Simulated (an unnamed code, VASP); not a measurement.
**Two plane-wave programs on SiAs5**

File INCAR:

```
SYSTEM = SiAs5
PREC = Accurate
ENCUT = 600
EDIFF = 1E-6
ISMEAR = 0
SIGMA = 0.1
LREAL = .FALSE.
LASPH = .TRUE.
NELM = 60
ALGO = Normal
ISIF = 3
LWAVE = .FALSE.
LCHARG = .FALSE.
GGA = PE
IBRION = 2
NSW = 90
EDIFFG = -0.04
```

The input KPOINTS:

```
Automatic mesh
0
G
  4 4 4
  0 0 0
```

Contents of POSCAR:

```
SiAs5
1.0
    0.0000000000      4.1867115900      4.1867115900
    4.1867115900      0.0000000000      4.1867115900
    4.1867115900      4.1867115900      0.0000000000
Si As
1 5
Direct
    0.7500000000      0.7500000000      0.7500000000
    0.1133444000      0.1133444000      0.1133444000
    0.1133444000      0.1133444000      0.6599668000
    0.1133444000      0.6599668000      0.1133444000
    0.6599668000      0.1133444000      0.1133444000
    0.5000000000      0.5000000000      0.5000000000
```

Input for the unnamed code:

```yaml
crystal:
  lattice:
    - [0.0, 4.18671159, 4.18671159]
    - [4.18671159, 0.0, 4.18671159]
    - [4.18671159, 4.18671159, 0.0]
  atoms:
    - { symbol: Si, position: [0.75, 0.75, 0.75] }
    - { symbol: As, position: [0.1133444, 0.1133444, 0.1133444] }
    - { symbol: As, position: [0.1133444, 0.1133444, 0.6599668] }
    - { symbol: As, position: [0.1133444, 0.6599668, 0.1133444] }
    - { symbol: As, position: [0.6599668, 0.1133444, 0.1133444] }
    - { symbol: As, position: [0.5, 0.5, 0.5] }
basis:
  ecutwfc: 420
kpoints:
  mp_grid: { grid: [4, 4, 4] }
hamiltonian:
  xc: pbe
scf:
  occupations: { method: gaussian, width: 0.1 }
  lower_state_search: "off"
output:
  forces: true
  stress: true
  eigenvalues: true
relax:
  adjacent_minimum: "off"
  f_tol: 0.04
  max_steps: 70
  cell: { stress_tol: 0.4 }
```

Alike in both runs: task relaxation of cell and atoms; functional PBE; k mesh 4 × 4 × 4; occupations gaussian, width 0.1 eV; no spin polarisation.

|  | VASP | unnamed code |
| --- | --- | --- |
| version | VASP 6.6.1 | unnamed code |
| potentials or method | VASP PAW PBE potentials, release 64 (Si, As) | scalar-relativistic, plane waves, PAW |
| plane-wave cutoff (eV) | 600 | 420 |
| valence electrons in the cell | 29 | 79 |

VASP gave:

| Quantity | Value |
| --- | --- |
| gap on the k mesh at the Fermi level, each at its own relaxed structure (eV) | none |
| relaxed volume (Å³/atom) | 19.85 |
| relaxed cell length with the largest relative difference (Å) | 5.522 |
| energy change over the relaxation (meV/atom) | -153 |

**Question.** Which values does the unnamed code return?

**Answer.** gap on the k mesh at the Fermi level, each at its own relaxed structure (eV): none; relaxed volume (Å³/atom): 19.72; relaxed cell length with the largest relative difference (Å): 5.510; energy change over the relaxation (meV/atom): -153.

A gap of «none» marks a metal or a gap that the smearing closes. The two sets of potentials don't hold the same shells in valence.

Caveats: the volume moved by over 15 % (VASP).

Cost of the runs:

|  | unnamed code | VASP |
| --- | --- | --- |
| wall time | 25 s | not given |
| run on | 1 thread | 1 core |
| processor | Arm Neoverse V2 | Intel Xeon 6975P-C (Granite Rapids) |
| launch command | `dft run input.yaml --threads 1 --pin off --max-ram 2560MiB --backend cpu --events-out ev --progress --plain --runs-dir out` | `mpirun -np 1 vasp_std > vasp.out` |

Each run was timed once on a host shared with other jobs, which can slow it. The unnamed code's time covers its whole relaxation, of 6 steps. The unnamed code was a development build. These times show the scale of the cost.
